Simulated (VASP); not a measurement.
OSZICAR of a VASP run on SiO2 (space group Fd-3m):

File OSZICAR:
```
       N       E                     dE             d eps       ncg     rms          rms(c)
DAV:   1     0.134797198998E+03    0.13480E+03   -0.13336E+04  2408   0.467E+02
DAV:   2    -0.487593545544E+02   -0.18356E+03   -0.17619E+03  2948   0.151E+02
DAV:   3    -0.555671129112E+02   -0.68078E+01   -0.67370E+01  2912   0.242E+01
DAV:   4    -0.556200363301E+02   -0.52923E-01   -0.52916E-01  2856   0.225E+00
DAV:   5    -0.556205464630E+02   -0.51013E-03   -0.51012E-03  2800   0.201E-01    0.207E+01
DAV:   6    -0.493834640860E+02    0.62371E+01   -0.72517E+00  2688   0.114E+01    0.105E+01
DAV:   7    -0.493144810709E+02    0.68983E-01   -0.50392E-01  2856   0.207E+00    0.354E+00
DAV:   8    -0.492805204580E+02    0.33961E-01   -0.23328E-02  2752   0.649E-01    0.133E+00
DAV:   9    -0.492837014162E+02   -0.31810E-02   -0.12052E-02  2628   0.440E-01    0.315E-01
DAV:  10    -0.492893701871E+02   -0.56688E-02   -0.13733E-03  2604   0.117E-01    0.892E-02
DAV:  11    -0.492895142727E+02   -0.14409E-03   -0.20164E-04  2744   0.603E-02    0.570E-02
DAV:  12    -0.492895366419E+02   -0.22369E-04   -0.25155E-05  2576   0.169E-02    0.933E-03
DAV:  13    -0.492895379603E+02   -0.13184E-05   -0.20466E-06  2808   0.560E-03    0.256E-03
DAV:  14    -0.492895382115E+02   -0.25123E-06   -0.15262E-07  2404   0.156E-03    0.945E-04
DAV:  15    -0.492895381987E+02    0.12824E-07   -0.11655E-08  2480   0.563E-04
   1 F= -.49289538E+02 E0= -.49289538E+02  d E =-.812329E-12
 imaginary and real dielectric function
```

Question: Which electronic solver shows in the log?

Answer: It is blocked Davidson (ALGO = Normal, or the opening steps of other solvers). The INCAR had ALGO = Normal.

Question: Can the final energy be trusted as converged?

Answer: The calculation finished and met its thresholds. It stopped with EDIFF = 1E-7, NELM = 100 (PBEsol GGA, plane waves, VASP's PBE PAW potentials (set 64)).

The structure comes from a computed database's SiO2 entry (Fd-3m); how it stands against other phases isn't given here. It was relaxed first.
